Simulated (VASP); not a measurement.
Given:

```yaml
crystal:
  lattice:
    - [0.00000, 3.25261, 3.25261]
    - [3.25261, 0.00000, 3.25261]
    - [3.25261, 3.25261, 0.00000]
  atoms:
    - { symbol: Sn, position: [0.00000, 0.00000, 0.00000] }
    - { symbol: Sn, position: [0.25000, 0.25000, 0.25000] }
```

Calculation: PBEsol GGA, VASP's PBE PAW potentials (set 64) (plane waves; VASP 6.6.1). Settings: 480 eV cut-off, 10×10×10 Γ-centred mesh, first-order Methfessel-Paxton smearing of 0.10 eV, potentials Sn_d.

Unless said otherwise, spin-orbit coupling is left out, though it shifts the bands of the heavy elements here.

Task: Estimate the energy per atom (σ→0), band gap (on the k-mesh) with the smallest direct gap where there is one.

Result: 
```yaml
band gap (on the k-mesh): none (metal, semimetal or under 0.01 eV)
energy per atom (σ→0): -4.230 eV/atom
```

Total energies compare only between runs with the same potentials, cut-off and functional.

The compound is Sn in the diamond structure, grey tin, stable below 13 °C. This cell was strained or had an atom moved on purpose.
